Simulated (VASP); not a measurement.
Data:

```
CELL_PARAMETERS angstrom
      2.89165     0.00000     0.00000
     -1.44582     2.50424     0.00000
      0.00000     0.00000    16.35107
ATOMIC_POSITIONS crystal
  N  0.99897 0.99337 0.49782
  Ta 0.35193 0.68374 0.57105
  Ta 0.64911 0.32289 0.43113
```

Calculation: PBE GGA, VASP's PBE PAW potentials (set 64) (plane waves; VASP). Run with EDIFF = 1E-04, 200 eV cut-off, 8×8×1 Γ-centred mesh, first-order Methfessel-Paxton smearing of 0.27 eV, potentials N Ta_pv.

The cell holds a wide vacuum, so values per volume refer to the whole cell.

Question: The ions are relaxed. Predict the relaxed structure.

Answer: 
```
CELL_PARAMETERS angstrom
      2.89165     0.00000     0.00000
     -1.44582     2.50424     0.00000
      0.00000     0.00000    16.35107
ATOMIC_POSITIONS crystal
  N  0.00000 0.00000 0.50001
  Ta 0.33235 0.66707 0.58607
  Ta 0.66764 0.33293 0.41392
```

Question: How much energy does the relaxation gain?

Answer: The energy (σ→0) changes by -342.6 meV/atom, in 12 ionic steps.

The cell is a sheet with vacuum, built from a generated structure.
